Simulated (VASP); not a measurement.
VASP runs on Cr (bcc, AFM order) share one base input (PBE GGA, plane waves, VASP's PBE PAW potentials (set 64)) and change the settings named in each case.

**KPOINTS**
```
Automatic
0
Gamma
12 12 11
0 0 0
```

**INCAR**
```
SYSTEM = Cr
PREC = Accurate
ENCUT = 400
EDIFF = 1E-6
NELM = 100
ALGO = Normal
LREAL = .FALSE.
LASPH = .TRUE.
ISMEAR = 1
SIGMA = 0.1
GGA = PE
LMAXMIX = 4
ISPIN = 2
MAGMOM = 1.5 -1.5
LORBIT = 10
LWAVE = .FALSE.
LCHARG = .FALSE.
ISIF = 2
```

File POSCAR:
```
Cr
1.0
  2.8159650000   0.0000000000   0.0000000000
  0.0000000000   2.8441290000   0.0000000000
  0.0000000000   0.0000000000   2.8880030000
Cr
2
Cart
  0.0000000000   0.0000000000   0.0000000000
  1.4321350318   1.4220645000   1.4440015000
```

POTCAR, in this order: Cr_pv (PBE.64 set). Program: vasp_std.

```tsv
change	E(σ→0) (eV/atom)	pressure (GPa)	largest force (eV/Å)	−TS (eV)	irreducible k-points
base run	-9.5227	1.84	0.149	0.0003	294
KPOINTS 2×2×2 Monkhorst-Pack mesh	-10.5372	-18.78	0.419	0.0164	1
KPOINTS 7×7×6 Monkhorst-Pack mesh	-9.5178	1.92	0.162	0.0004	48
KPOINTS 9×9×8 Monkhorst-Pack mesh	-9.5213	1.65	0.154	0.0009	100
KPOINTS 12×12×11 Monkhorst-Pack mesh	-9.5213	1.97	0.145	0.0005	216
```

Left out are runs that ran out of time, are held back, or changed the cell or the kind of run, fixed moments of cells without a moment, rows past the twelfth, gaps on odd meshes, pressures of charged cells and columns that move by less than the noise.

The cell is a distorted one, made from bcc Cr with AFM order: its three axes differ in length, and the second atom is moved off the body centre along x. It was not relaxed, so on the denser meshes the forces and much of the stress come from this distortion and aren't those of ideal bcc Cr. The 2×2×2 mesh is far too coarse for this metal: its much lower energy, large negative pressure and larger force are artefacts of the mesh. The spin order is the one that the start imposed; others were not tried in this run.
